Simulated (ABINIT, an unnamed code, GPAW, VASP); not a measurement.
# KMnF3 (Pm-3m, 5 atoms in the cell) computed with different codes at matched settings

Self-consistent single point, at a second geometry (lattice scaled by 0.98). First geometry:

```yaml
crystal:
  lattice:
    - [4.18268, 0.00000, 0.00000]
    - [0.00000, 4.18268, 0.00000]
    - [0.00000, 0.00000, 4.18268]
  atoms:
    - { symbol: K, position: [0.50000, 0.50000, 0.50000] }
    - { symbol: Mn, position: [0.00000, 0.00000, 0.00000] }
    - { symbol: F, position: [0.50000, 0.00000, 0.00000] }
    - { symbol: F, position: [0.00000, 0.50000, 0.00000] }
    - { symbol: F, position: [0.00000, 0.00000, 0.50000] }
```
(All runs started spin-polarised and ended ferromagnetic.)

Shared settings, as the unnamed code writes them: kpoints.mp_grid.grid = 4 4 4; scf.occupations.method = fermi_dirac; scf.occupations.width = 0.02 eV. Potentials and cutoffs stand in the table.

```tsv
code	model	ΔF from the first geometry (meV/atom)	pressure (GPa)	gap on the mesh (eV)	size of the net moment (μB/atom)	cutoff
VASP	LDA (PZ), VASP's LDA PAW potentials (set 64)	-13.8	-7.75	0.635	1.00	400 eV
GPAW	LDA (Perdew-Wang 92), GPAW PAW datasets LDA (gpaw-data 1.0.1)	-6.2	–	0.566	1.00	900 eV
unnamed code	LDA (PW92), PAW files made with PBE	-12.3	-0.47	0.753	1.00	420 eV
ABINIT	LDA (PW92), norm-conserving pseudopotentials (PseudoDojo nc-sr-04 LDA standard)	-13.6	-0.27	0.859	1.00	48 Ha
```

For VASP (by 7.4 GPa) and the unnamed code (by 0.5 GPa) the energy change implies a higher mean pressure, against the two pressures, than for ABINIT (GPAW's pressure is not compared): a sign of finite-basis (Pulay) stress.

A dash marks a value that a program does not give, or that is left out as unsure.

Gaps are read on the mesh.

With one magnetic atom in the cell only a parallel order is possible, so all runs are ferromagnetic; the ground state of KMnF3 is antiferromagnetic and needs a larger cell.

The spread over the programs that give each value: ΔF from the first geometry within 7.6 meV/atom; pressure within 7.48 GPa; gap on the mesh within 0.293 eV; size of the net moment within 0.00 μB/atom. GPAW's energy change is only about half that of the other three, which lie close together; its cause was not tested, so it should not be read as an effect of the functional.

The unnamed code's pressure is given at a fixed set of plane waves, as the other plane-wave codes print theirs; with its correction for the finite basis it is 0.04 GPa (the shift of 0.51 GPa shows how far the cutoff is from converged). The pressure of GPAW is left out: its cutoff lies under the one at which its stress was checked. The same LDA comes in different parametrisations, which differ slightly. In the pressure, VASP (by 7.28) lies more than 1 GPa from the median of the plane-wave programs. In the gap, GPAW (by 0.128) and ABINIT (by 0.166) lie more than 0.12 eV from the median of the plane-wave programs.

VASP's run is marked for a possible Pulay error in its stress at this cutoff; no cutoff test was made.

The starting cell comes from a database of computed structures (which also holds hypothetical and non-ambient phases and stackings), without a prior relaxation at this level. For this run, on top of that: lattice scaled by 0.98.

Left out of this page: Quantum ESPRESSO, CP2K, FLEUR and SIESTA (not drawn, or without a comparable value); Elk (failed or unconverged).

Keys are those of the unnamed code.
